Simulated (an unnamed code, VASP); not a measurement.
**Cu9W10 (Cu(111) on W(110), film 4.2 A thick) in two plane-wave programs**

Wanted: the spread between two codes on one cell, functional and k mesh. The cell is taken from a series of runs on this material, whose earlier steps may have relaxed, scaled, displaced or heated it; both programs get it as it stands.

Program: the unnamed code. Level of theory: plane waves, with VASP 6.6.1 beside it; PBE. Results are calculated unless marked as measured.

## 1. The starting structure

The cell holds 38 atoms: 20 W and 18 Cu. Its edges and angles: a = 5.282 Å, b = 6.942 Å, c = 27.154 Å, α = 90.0°, β = 90.0°, γ = 102.0°. It derives from W. As first built, before any earlier steps moved the atoms or strained the cell (in the runner's words): Cu(111) slab, 3 repeats (4.2 A between outer planes), strained in the plane by up to 3.3 % to a cell of 36 A^2 of W(110) (4 repeats);, lowest layers held; starting gap 2.2 A. Of 4 lateral registries the lowest after a short relaxation was kept. Relaxed with the MACE-MP-0b2 potential. Lattice constants are starting values near those of PBE. Vacuum lies along c.

## 2. The unnamed code: single point, PBE

The unnamed code runs on its default PAW (the set named soft_2) files.

With cell and atoms fixed, the geometry can't cause a difference; cores, projectors, grids and the points listed under the comparison can.

File input.yaml:

```yaml
crystal:
  lattice:
    - [5.28172, 0.0, 0.0]
    - [-1.44047, 6.79044, 0.0]
    - [0.0, 0.0, 27.15374]
  atoms:
    - { symbol: W, position: [0.80712, 0.60129, 0.25786] }
    - { symbol: W, position: [0.49272, 0.49918, 0.34047] }
    - { symbol: W, position: [0.79755, 0.59824, 0.4235] }
    - { symbol: W, position: [0.50843, 0.50611, 0.50596] }
    - { symbol: W, position: [0.60471, 0.20504, 0.25783] }
    - { symbol: W, position: [0.29803, 0.09839, 0.33959] }
    - { symbol: W, position: [0.59813, 0.19883, 0.42358] }
    - { symbol: W, position: [0.30458, 0.10089, 0.50517] }
    - { symbol: W, position: [0.39555, 0.7979, 0.25825] }
    - { symbol: W, position: [0.09877, 0.69774, 0.34056] }
    - { symbol: W, position: [0.39748, 0.79853, 0.42374] }
    - { symbol: W, position: [0.08479, 0.69231, 0.50541] }
    - { symbol: W, position: [0.19568, 0.39698, 0.25862] }
    - { symbol: W, position: [0.8982, 0.29522, 0.34121] }
    - { symbol: W, position: [0.19932, 0.39867, 0.42382] }
    - { symbol: W, position: [0.89879, 0.29102, 0.50545] }
    - { symbol: W, position: [0.99127, 0.99921, 0.25854] }
    - { symbol: W, position: [0.70412, 0.90326, 0.34156] }
    - { symbol: W, position: [0.00032, 0.99818, 0.42364] }
    - { symbol: W, position: [0.69641, 0.90078, 0.50587] }
    - { symbol: Cu, position: [0.30476, 0.76524, 0.58786] }
    - { symbol: Cu, position: [0.97985, 0.64443, 0.66626] }
    - { symbol: Cu, position: [0.18278, 0.52508, 0.74052] }
    - { symbol: Cu, position: [0.04851, 0.06428, 0.58641] }
    - { symbol: Cu, position: [0.7838, 0.96438, 0.66344] }
    - { symbol: Cu, position: [0.01401, 0.8649, 0.73933] }
    - { symbol: Cu, position: [0.37569, 0.39207, 0.5921] }
    - { symbol: Cu, position: [0.11568, 0.29376, 0.6669] }
    - { symbol: Cu, position: [0.34765, 0.19365, 0.74025] }
    - { symbol: Cu, position: [0.76155, 0.72701, 0.58898] }
    - { symbol: Cu, position: [0.46621, 0.6293, 0.66511] }
    - { symbol: Cu, position: [0.68524, 0.52849, 0.74028] }
    - { symbol: Cu, position: [0.58944, 0.10541, 0.58662] }
    - { symbol: Cu, position: [0.29516, 0.97769, 0.66291] }
    - { symbol: Cu, position: [0.50903, 0.85931, 0.73864] }
    - { symbol: Cu, position: [0.92097, 0.43067, 0.59239] }
    - { symbol: Cu, position: [0.63051, 0.30571, 0.6658] }
    - { symbol: Cu, position: [0.84197, 0.19039, 0.74078] }
kpoints:
  mp_grid: { grid: [4, 3, 1] }
hamiltonian:
  xc: pbe
scf:
  occupations: { method: fermi_dirac, width: 0.1 }
output:
  forces: true
  populations: true
  dos:
    method: { smearing: { sigma: 0.08 } }
    de: 0.05
    projected:
      site_lists:
        layer_1: [0, 1, 4, 5, 8, 9, 12, 13, 16, 17]
        layer_2: [2, 6, 10, 14, 18]
        layer_3: [3, 7, 11, 15, 19]
        layer_4: [20, 23, 26, 29, 32, 35]
        layer_5: [21, 22, 24, 25, 27, 28, 30, 31, 33, 34, 36, 37]
  eigenvalues: true
  write_density: true
  write_potential: true
  volumetric_format: npy
```

Started as:

```bash
$ dft run input.yaml --threads 9 --pin off --max-ram 76800MiB --backend cuda --events-out ev --progress --plain --runs-dir out
```

Numbers of over 12 decimals in the logs are rounded to 6 here.

What it wrote:

```text
Engine: dft, x86_64-unknown-linux-gnu
Pseudopotentials: kind: paw
Pseudopotential: W, paw, valence charge 14, recommended cutoff 420 eV (normal), W.paw
Pseudopotential: Cu, paw, valence charge 19, recommended cutoff 420 eV (normal), Cu.paw
Functional definition: PBE
  parameter kappa = 0.804
  parameter beta = 0.066725
  exchange = pbe_x(kappa = kappa, mu = beta*pi^2/3)
  correlation = pbe_c(beta = beta)
device memory: the entry about to start is reckoned to put 26.0 GiB on a device that reports 71.9 GiB free
GPU FFT provider: cuFFT
GPU libraries: cuBLAS 13.8.2, cuFFT 12.4.0, cuSOLVER 12.3.4
Crystal: 38 atoms, lattice volume = 973.874 Å³
Basis set: ecut = 420 eV, 18973 PW (Γ), exchange–correlation on 72×96×384 points (8 copies of the dense FFT grid, shifted against one another)
Bands: 374, of which v1, the nominal top of the filled ones, is band 311 counted from 1 (310 counted from 0)
Symmetry: 1 space group operations
Space group: P1 (ITA 1), of the structure as read, at distance tolerance 9.9e-5 Å
k-points: 7 of 12 (time reversal used)
Non-local potential: W, projectors of the file, l = 0: 3, l = 1: 2, l = 2: 2, l = 3: 1
Non-local potential: Cu, projectors of the file, l = 0: 3, l = 1: 2, l = 2: 3, l = 3: 1
PAW form: soft (Blöchl's): semilocal exchange-correlation on the pseudo side does not see the compensation charge
PAW one-centre angular grid: W, 590 points (default); XC on 64 Gauss nodes
PAW one-centre angular grid: Cu, 590 points (default); XC on 64 Gauss nodes
Initial density: superposition of atomic densities (neutral atoms: chi_scale 0, normalization atom), corrected by the library's trained network
Initial wavefunctions: pseudopotential atomic-orbital guess
GPU buffer pool allocated for 331776 grid points (all kernels)
GPU transforms: local potential and band sums: pruned to the plane-wave sphere, on 36×45×192
Functional: x = pbe(κ = 0.804, μ = 0.219515), c = pbe(β = 0.066725)
SCF iter   1: F=—  HF=-326936.146778 eV  |F-HF|=—  |Δ(HF+E_count)|=         —  Δρ=5.75e-3  dr2=2.14e0  ethr=1.77e-3  ⟨swp⟩=7.1  Hψ=10043  notcnv=0  defer=53
preconditioner: auto → LDOS  [metal: Δε(μ)=0.023 eV  Ē_g=5.396 eV  σ=0.100 eV  W_gap=0.06  n_scr=270 (ndim 8)  ℏωp=21.2 eV  f_vac=0.398  D(μ)=20.26/eV (n_scr^D=122)  β→1.0]
SCF iter   2: F=—  HF=-326936.168746 eV  |F-HF|=—  |Δ(HF+E_count)|=   2.20e-2  Δρ=3.53e-3  dr2=5.52e-1  ethr=3.45e-4  ⟨swp⟩=2.4  Hψ=4178  notcnv=0  defer=107
SCF iter   3: F=—  HF=-326936.143291 eV  |F-HF|=—  |Δ(HF+E_count)|=   2.55e-2  Δρ=2.36e-3  dr2=6.30e-2  ethr=8.88e-5  ⟨swp⟩=2.0  Hψ=3588  notcnv=0  defer=107
SCF iter   4: F=—  HF=-326936.143972 eV  |F-HF|=—  |Δ(HF+E_count)|=   6.81e-4  Δρ=1.33e-3  dr2=1.10e-2  ethr=1.01e-5  ⟨swp⟩=2.4  Hψ=4032  notcnv=0  defer=107
SCF iter   5: F=—  HF=-326936.140604 eV  |F-HF|=—  |Δ(HF+E_count)|=   3.37e-3  Δρ=2.48e-4  dr2=8.76e-4  ethr=1.78e-6  ⟨swp⟩=2.6  Hψ=4046  notcnv=0  defer=107
SCF iter   6: F=—  HF=-326936.132817 eV  |F-HF|=—  |Δ(HF+E_count)|=   7.79e-3  Δρ=1.52e-4  dr2=2.49e-4  ethr=1.41e-7  ⟨swp⟩=2.7  Hψ=4228  notcnv=0  defer=107
SCF iter   7: F=—  HF=-326936.131170 eV  |F-HF|=—  |Δ(HF+E_count)|=   1.65e-3  Δρ=4.08e-5  dr2=4.05e-5  ethr=4.00e-8  ⟨swp⟩=2.1  Hψ=3440  notcnv=0  defer=107
SCF iter   8: F=—  HF=-326936.138465 eV  |F-HF|=—  |Δ(HF+E_count)|=   7.29e-3  Δρ=3.82e-5  dr2=1.40e-5  ethr=6.52e-9  ⟨swp⟩=2.0  Hψ=3661  notcnv=0  defer=92
SCF iter   9: F=—  HF=-326936.138469 eV  |F-HF|=—  |Δ(HF+E_count)|=   3.71e-6  Δρ=1.10e-5  dr2=9.63e-7  ethr=2.24e-9  ⟨swp⟩=2.0  Hψ=3572  notcnv=0  defer=92
SCF iter  10: F=—  HF=-326936.138469 eV  |F-HF|=—  |Δ(HF+E_count)|=   6.74e-7  Δρ=4.66e-6  dr2=3.43e-7  ethr=1.55e-10  ⟨swp⟩=3.1  Hψ=5027  notcnv=0  defer=92
SCF iter  11: F=—  HF=-326936.138470 eV  |F-HF|=—  |Δ(HF+E_count)|=   3.46e-7  Δρ=4.47e-6  dr2=2.62e-7  ethr=5.51e-11  ⟨swp⟩=2.4  Hψ=4121  notcnv=0  defer=92
SCF iter  12: F=-326936.138470 eV  HF=-326936.138470 eV  |F-HF|=2.60e-8  |Δ(HF+E_count)|=   5.32e-8  Δρ=1.30e-6  dr2=2.97e-8  ethr=1.61e-11  ⟨swp⟩=18.1  Hψ=22372  notcnv=0
SCF 1 converged in 12 iterations: F = -326936.138470 eV  dr2 = 2.97e-8
  greatest PAW one-centre occupation: 1.000 electrons in one spin orbital (limit 2), on the Cu atom at site 31 (counted from 0), in its partial waves of l = 0
[...]
k-point 2: bands = [... 307 lower, 8.3969, 8.5850, 8.7318, 8.7690, 8.8436, 8.9099, 9.0274, 9.2598, ... 59 higher]
  k-point 6: bands = [... 307 lower, 8.8781, 8.9139, 9.0214, 9.1612, 9.2417, 9.3129, 9.3773, 9.4888, ... 59 higher]
--- Löwdin populations: 38 sites ---
  site symbol       q [e]
     0      W     13.8942
     1      W     13.8326
     2      W     13.8431
     3      W     13.9489
     4      W     13.8955
     5      W     13.8297
     6      W     13.8450
     7      W     13.9696
     8      W     13.8799
     9      W     13.8373
    10      W     13.8482
    11      W     13.9567
    12      W     13.8890
    13      W     13.8341
    14      W     13.8460
    15      W     13.9570
    16      W     13.8949
    17      W     13.8384
    18      W     13.8442
    19      W     13.9674
    20     Cu     18.7216
    21     Cu     18.8400
    22     Cu     18.8793
    23     Cu     18.7213
[...]
30     Cu     18.8426
    31     Cu     18.8781
    32     Cu     18.7320
    33     Cu     18.8445
    34     Cu     18.8790
    35     Cu     18.7678
    36     Cu     18.8376
    37     Cu     18.8821
  spilling = 0.008946 (of n_electrons = 622.000000)
```

It took 5.4 s on 1 × NVIDIA H100 80GB HBM3 with 9 threads of AMD EPYC 7R13 (Zen 3), shared host; peak memory 2.1 GiB.

Reading the cycles: dr2 is the Hartree energy of the density residual (eV), the measure of convergence; HF is the Harris–Foulkes estimate of the energy, which meets the free energy F at convergence.

## 3. VASP: single point, PBE

The same cell, functional, mesh and smearing now go to VASP, with its own data sets.

Lines of VASP's logs that name or quote its potential files are left out.

File INCAR:

```
SYSTEM = Cu9W10
PREC = Accurate
ENCUT = 520
EDIFF = 1E-06
NELM = 120
ISMEAR = -1
SIGMA = 0.1
LREAL = Auto
ALGO = Normal
GGA = PE
NBANDS = 188
LASPH = .TRUE.
LORBIT = 11
LWAVE = .FALSE.
LCHARG = .FALSE.
ISIF = 2
GGA_COMPAT = .FALSE.
KPAR = 4
```

File POSCAR:

```
Cu9W10
1.0
    5.2817200000      0.0000000000      0.0000000000
   -1.4404700000      6.7904400000      0.0000000000
    0.0000000000      0.0000000000     27.1537400000
W Cu
20 18
Direct
    0.8071200000      0.6012900000      0.2578600000
    0.4927200000      0.4991800000      0.3404700000
    0.7975500000      0.5982400000      0.4235000000
    0.5084300000      0.5061100000      0.5059600000
    0.6047100000      0.2050400000      0.2578300000
    0.2980300000      0.0983900000      0.3395900000
    0.5981300000      0.1988300000      0.4235800000
    0.3045800000      0.1008900000      0.5051700000
    0.3955500000      0.7979000000      0.2582500000
    0.0987700000      0.6977400000      0.3405600000
    0.3974800000      0.7985300000      0.4237400000
    0.0847900000      0.6923100000      0.5054100000
    0.1956800000      0.3969800000      0.2586200000
    0.8982000000      0.2952200000      0.3412100000
    0.1993200000      0.3986700000      0.4238200000
    0.8987900000      0.2910200000      0.5054500000
    0.9912700000      0.9992100000      0.2585400000
    0.7041200000      0.9032600000      0.3415600000
    0.0003200000      0.9981800000      0.4236400000
    0.6964100000      0.9007800000      0.5058700000
    0.3047600000      0.7652400000      0.5878600000
    0.9798500000      0.6444300000      0.6662600000
    0.1827800000      0.5250800000      0.7405200000
    0.0485100000      0.0642800000      0.5864100000
    0.7838000000      0.9643800000      0.6634400000
    0.0140100000      0.8649000000      0.7393300000
    0.3756900000      0.3920700000      0.5921000000
    0.1156800000      0.2937600000      0.6669000000
    0.3476500000      0.1936500000      0.7402500000
    0.7615500000      0.7270100000      0.5889800000
    0.4662100000      0.6293000000      0.6651100000
    0.6852400000      0.5284900000      0.7402800000
    0.5894400000      0.1054100000      0.5866200000
    0.2951600000      0.9776900000      0.6629100000
    0.5090300000      0.8593100000      0.7386400000
    0.9209700000      0.4306700000      0.5923900000
    0.6305100000      0.3057100000      0.6658000000
    0.8419700000      0.1903900000      0.7407800000
```

File KPOINTS:

```
Automatic mesh
0
Gamma
4 3 1
0 0 0
```

The projector-augmented-wave data sets are W and Cu (PBE family, release 64).

Started as:

```bash
$ mpirun -np 4 vasp_std
```

What it wrote:

```text
[banner, memory and clock lines left out]
running    4 mpi-ranks, on    1 nodes
[...]
LDA part: xc-table for (Slater+PW92), standard interpolation
 POSCAR, INCAR and KPOINTS ok, starting setup
[...]
entering main loop
       N       E                     dE             d eps       ncg     rms          rms(c)
DAV:   1     0.311835866190E+04    0.31184E+04   -0.12738E+05  2632   0.189E+03
DAV:   2     0.380708043080E+03   -0.27377E+04   -0.26126E+04  2632   0.467E+02
DAV:   3    -0.224799094088E+03   -0.60551E+03   -0.54246E+03  3264   0.240E+02
DAV:   4    -0.340631043072E+03   -0.11583E+03   -0.10611E+03  4440   0.986E+01
[...]
DAV:  48    -0.313955039562E+03   -0.20417E-05   -0.15804E-06  1680   0.881E-03    0.747E-03
DAV:  49    -0.313955041301E+03   -0.17392E-05   -0.99619E-07  1696   0.654E-03    0.535E-03
DAV:  50    -0.313955042148E+03   -0.84695E-06   -0.11630E-06  1584   0.520E-03
   1 F= -.31395504E+03 E0= -.31362403E+03  d E =-.662022E+00
```

OUTCAR, selected parts (step 3):

```text
  Total      -33.1012620    -29.2486619    -11.9109375     -1.8195456      0.5352478     -0.1612082
  in kB      -54.4568089    -48.1186727    -19.5953752     -2.9934402      0.8805673     -0.2652130
  external PRESSURE =     -40.7236189 kB  Pullay stress =       0.0000000 kB

 POSITION                                       TOTAL-FORCE (eV/Angst)
 -----------------------------------------------------------------------------------
      3.39684      4.08302      7.00186        -0.475864     -0.086682      0.945191
      1.88336      3.38965      9.24503         0.527839     -0.042180     -0.511749
      3.35069      4.06231     11.49961         0.008857      0.007119      0.070866
      1.95635      3.43671     13.73871         0.018876      0.024118     -0.161014
      2.89855      1.39231      7.00105        -0.315478     -0.321978      0.830595
      1.43238      0.66811      9.22114         0.181079      0.074738     -0.180465
      2.87275      1.35014     11.50178        -0.000963      0.003486      0.048280
      1.46338      0.68509     13.71725         0.010995      0.008486     -0.169880
      0.93983      5.41809      7.01245         0.135155      0.084815      0.785568
     -0.48340      4.73796      9.24748        -0.005887      0.142852     -0.597104
      0.94912      5.42237     11.50613         0.002198      0.008274      0.025871
     -0.54941      4.70109     13.72377        -0.028231     -0.017007     -0.172682
      0.46169      2.69567      7.02250         0.219347      0.180184      0.536041
      4.31879      2.00467      9.26513        -0.215698      0.518852     -0.748643
[...]
-----------------------------------------------------------------------------------
    total drift:                               -0.001834      0.019731      0.009225

  FREE ENERGIE OF THE ION-ELECTRON SYSTEM (eV)
  ---------------------------------------------------
  free  energy   TOTEN  =      -313.9550421484 eV

  energy  without entropy=     -313.2930197374  energy(sigma->0) =     -313.62403094

[... 2 further parts left out ...]
[key lines of the parts left out:]
E-fermi :   2.0795
```

## 4. Differences

Known differences besides the potentials themselves: the data sets hold 622 valence electrons in the unnamed code (on its default PAW (the set named soft_2) files) and 318 in VASP; the cutoff is 420 eV in the unnamed code and 520 eV in VASP (PREC = Accurate, projectors in real space). Total energies have different zeros and are not compared.

Forces on 8 of the 38 atoms, those with the largest forces and the largest differences (eV/Å; atoms numbered as in POSCAR):

| atom | unnamed code x, y, z | VASP x, y, z |
| --- | --- | --- |
| W1 | -0.519, -0.079, 0.772 | -0.476, -0.087, 0.945 |
| W2 | 0.573, -0.036, -0.481 | 0.528, -0.042, -0.512 |
| W5 | -0.343, -0.338, 0.654 | -0.315, -0.322, 0.831 |
| W9 | 0.158, 0.111, 0.613 | 0.135, 0.085, 0.786 |
| W13 | 0.237, 0.170, 0.353 | 0.219, 0.180, 0.536 |
| W14 | -0.226, 0.559, -0.709 | -0.216, 0.519, -0.749 |
| W17 | 0.468, 0.004, 0.384 | 0.444, 0.008, 0.576 |
| W18 | -0.514, -0.631, -0.901 | -0.484, -0.584, -0.932 |

The forces differ by 54 meV/Å r.m.s., which is 21.8 % of the r.m.s. force of 0.248 eV/Å (both taken over all components). Where the cell holds vacuum, a pressure given here is an average over it and none of the material.

## 5. Summary of results

- r.m.s. force difference (single point, PBE): 22 % of the r.m.s. force

**Reading.** The r.m.s. force difference is 22 % of the r.m.s. force (single point, PBE), beyond the 3 % picked in this series as the mark of a large difference. The data sets hold unlike numbers of valence electrons (622 in the unnamed code and 318 in VASP), so part of the differences may come from the potentials. What causes the difference of the single point, PBE pair stays open here. Such differences can come from data sets, numerical settings and the points named under the comparisons, not from the functional's error against experiment.

[Lines on the potential files, build, host, timing and source positions are cut from VASP's logs without a mark.]

[Logs are printed without paths, hosts, clocks, repeated set-up lines and the standing remarks that a program may print on its own settings, such as how far it seeks lower states.]

[Hosts, paths, dates, database ids (printed as entryN), source tags and the programs' standing remarks are cut or masked in the printed files.]

[VASP runs that did not converge can be left out without a line of their own.]
